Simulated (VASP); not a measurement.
Calculation: PBE GGA, VASP's PBE PAW potentials (set 64) (plane waves; VASP 6.6.1).

A VASP calculation is set up with these files.

### INCAR
```
! general
SYSTEM  = CsCl
PREC    = Accurate
ENCUT   = 400
LREAL   = .FALSE.
LASPH   = .TRUE.   ! aspherical one-centre terms

! electronic loop
EDIFF   = 1E-6   ! SCF stop (eV)
NELM    = 100   ! most electronic steps
ALGO    = Normal
LMAXMIX = 4

! smearing
ISMEAR  = 0   ! Gaussian
SIGMA   = 0.05   ! width (eV)

! functional
GGA     = PE

! ions
IBRION  = 2   ! conjugate gradients
NSW     = 40
ISIF    = 2   ! forces and stress, cell fixed
EDIFFG  = -0.01   ! ionic stop

! output
LWAVE   = .FALSE.
LCHARG  = .FALSE.
```

**KPOINTS**
```
Automatic mesh
0
gamma
  5 5 5
0 0 0
```

### POSCAR
```
CsCl
1
    4.1200000000     0.0000000000     0.0000000000
    0.0000000000     4.1200000000     0.0000000000
    0.0000000000     0.0000000000     4.1200000000
Cs Cl
1 1
Direct
  0.0291262136   0.0121359223   0.0000000000
  0.5000000000   0.5000000000   0.5000000000
```

POTCAR, in this order: Cs_sv Cl (PBE.64 set). Program: vasp_std.

The run wrote:

**OSZICAR**
```
       N       E                     dE             d eps       ncg     rms          rms(c)
DAV:   1     0.877942566042E+02    0.87794E+02   -0.60002E+03   936   0.937E+02
DAV:   2    -0.813317862914E+00   -0.88608E+02   -0.83031E+02  1448   0.175E+02
DAV:   3    -0.687105373844E+01   -0.60577E+01   -0.60355E+01  1208   0.519E+01
DAV:   4    -0.693218004537E+01   -0.61126E-01   -0.61110E-01  1096   0.651E+00
DAV:   5    -0.693307996243E+01   -0.89992E-03   -0.89984E-03  1192   0.768E-01    0.232E+00
DAV:   6    -0.656114585850E+01    0.37193E+00   -0.63664E-01  1080   0.464E+00    0.177E+00
DAV:   7    -0.651688058065E+01    0.44265E-01   -0.20591E-01  1284   0.257E+00    0.105E+00
DAV:   8    -0.651778774334E+01   -0.90716E-03   -0.15028E-02  1136   0.932E-01    0.137E-01
DAV:   9    -0.651811480155E+01   -0.32706E-03   -0.33642E-03  1208   0.376E-01    0.115E-01
DAV:  10    -0.651827162083E+01   -0.15682E-03   -0.27889E-04  1148   0.143E-01    0.195E-02
DAV:  11    -0.651828896661E+01   -0.17346E-04   -0.32663E-05  1176   0.429E-02    0.577E-03
DAV:  12    -0.651828877246E+01    0.19414E-06   -0.82956E-06  1196   0.185E-02
   1 F= -.65182888E+01 E0= -.65182888E+01  d E =-.651829E+01
       N       E                     dE             d eps       ncg     rms          rms(c)
DAV:   1    -0.651927377831E+01   -0.98481E-03   -0.11004E-01   948   0.222E+00    0.933E-02
DAV:   2    -0.651955491958E+01   -0.28114E-03   -0.29963E-03  1156   0.424E-01    0.374E-02
DAV:   3    -0.651954466056E+01    0.10259E-04   -0.20959E-05  1128   0.424E-02    0.242E-02
DAV:   4    -0.651953917810E+01    0.54825E-05   -0.61251E-05  1128   0.527E-02    0.106E-02
DAV:   5    -0.651953904110E+01    0.13700E-06   -0.82839E-06  1080   0.199E-02
   2 F= -.65195390E+01 E0= -.65195390E+01  d E =-.125027E-02
       N       E                     dE             d eps       ncg     rms          rms(c)
DAV:   1    -0.652018689952E+01   -0.64772E-03   -0.99094E-01   940   0.667E+00    0.279E-01
DAV:   2    -0.652273152975E+01   -0.25446E-02   -0.27175E-02  1116   0.127E+00    0.113E-01
DAV:   3    -0.652264238734E+01    0.89142E-04   -0.18851E-04  1136   0.127E-01    0.738E-02
DAV:   4    -0.652259490291E+01    0.47484E-04   -0.54941E-04  1100   0.158E-01    0.318E-02
DAV:   5    -0.652259377311E+01    0.11298E-05   -0.73430E-05  1096   0.590E-02    0.152E-02
DAV:   6    -0.652258969032E+01    0.40828E-05   -0.53714E-06  1128   0.164E-02    0.107E-02
DAV:   7    -0.652258792107E+01    0.17693E-05   -0.15626E-05  1064   0.254E-02    0.117E-02
DAV:   8    -0.652258802032E+01   -0.99256E-07   -0.15723E-06   884   0.864E-03
   3 F= -.65225880E+01 E0= -.65225880E+01  d E =-.429925E-02
       N       E                     dE             d eps       ncg     rms          rms(c)
DAV:   1    -0.651602639069E+01    0.65615E-02   -0.39556E+00   940   0.133E+01    0.555E-01
DAV:   2    -0.652622454235E+01   -0.10198E-01   -0.10865E-01  1120   0.255E+00    0.232E-01
DAV:   3    -0.652585736112E+01    0.36718E-03   -0.75578E-04  1112   0.254E-01    0.151E-01
DAV:   4    -0.652565814758E+01    0.19921E-03   -0.22511E-03  1096   0.319E-01    0.646E-02
DAV:   5    -0.652565154687E+01    0.66007E-05   -0.30117E-04  1068   0.120E-01    0.301E-02
DAV:   6    -0.652563674069E+01    0.14806E-04   -0.20493E-05  1156   0.319E-02    0.213E-02
DAV:   7    -0.652563020530E+01    0.65354E-05   -0.54432E-05  1056   0.472E-02    0.210E-02
DAV:   8    -0.652563061413E+01   -0.40883E-06   -0.52406E-06  1040   0.156E-02
   4 F= -.65256306E+01 E0= -.65256306E+01  d E =-.734184E-02
       N       E                     dE             d eps       ncg     rms          rms(c)
DAV:   1    -0.652504735455E+01    0.58285E-03   -0.30004E-01   940   0.367E+00    0.137E-01
DAV:   2    -0.652581582649E+01   -0.76847E-03   -0.81289E-03  1128   0.697E-01    0.718E-02
DAV:   3    -0.652578919351E+01    0.26633E-04   -0.56143E-05  1108   0.685E-02    0.479E-02
DAV:   4    -0.652577313697E+01    0.16057E-04   -0.19242E-04  1100   0.935E-02    0.200E-02
DAV:   5    -0.652577239802E+01    0.73895E-06   -0.25805E-05  1056   0.350E-02    0.920E-03
DAV:   6    -0.652577082014E+01    0.15779E-05   -0.23861E-06  1000   0.107E-02    0.662E-03
DAV:   7    -0.652577035412E+01    0.46602E-06   -0.46432E-06   976   0.136E-02
   5 F= -.65257704E+01 E0= -.65257704E+01  d E =-.748158E-02
```

File OUTCAR:
```
------------------------ aborting loop because EDIFF is reached ----------------------------------------
  FORCE on cell =-STRESS in cart. coord.  units (eV):
  Direction    XX          YY          ZZ          XY          YZ          ZX
  --------------------------------------------------------------------------------------
  Total        0.4664745      0.4665902      0.4662866      0.0000440      0.0000000      0.0000000
  in kB       10.6867801     10.6894298     10.6824741      0.0010088      0.0000000      0.0000000
  external PRESSURE =      10.6862280 kB  Pullay stress =       0.0000000 kB
  volume of cell :       69.93
      direct lattice vectors                 reciprocal lattice vectors
     4.120000000  0.000000000  0.000000000     0.242718447  0.000000000  0.000000000
     0.000000000  4.120000000  0.000000000     0.000000000  0.242718447  0.000000000
     0.000000000  0.000000000  4.120000000     0.000000000  0.000000000  0.242718447
 POSITION                                       TOTAL-FORCE (eV/Angst)
 -----------------------------------------------------------------------------------
      0.05992      0.02405      0.00000        -0.001548      0.001156      0.000000
      2.12008      2.08595      2.06000         0.001548     -0.001156      0.000000
 -----------------------------------------------------------------------------------
    total drift:                                0.001552      0.000538      0.000000
  FREE ENERGIE OF THE ION-ELECTRON SYSTEM (eV)
  ---------------------------------------------------
  free  energy   TOTEN  =        -6.5257703541 eV

  energy  without entropy=       -6.5257703541  energy(sigma->0) =       -6.52577035

 reached required accuracy - stopping structural energy minimisation
```
(Selected blocks of OUTCAR.)

CONTCAR:
```
CsCl
   1.00000000000000
     4.1200000000000001    0.0000000000000000    0.0000000000000000
     0.0000000000000000    4.1200000000000001    0.0000000000000000
     0.0000000000000000    0.0000000000000000    4.1200000000000001
  Cs              Cl
     1     1
Direct
     0.0145435829055808    0.0058378970498172    0.0000000000000000
     0.5145826306944207    0.5062980252501799    0.5000000000000000
```

The compound is CsCl in the CsCl type structure. In the starting cell atoms are displaced from their ideal sites. This run relaxes the ions in a fixed cell. Symmetry was kept, so distortions that lower it aren't found.
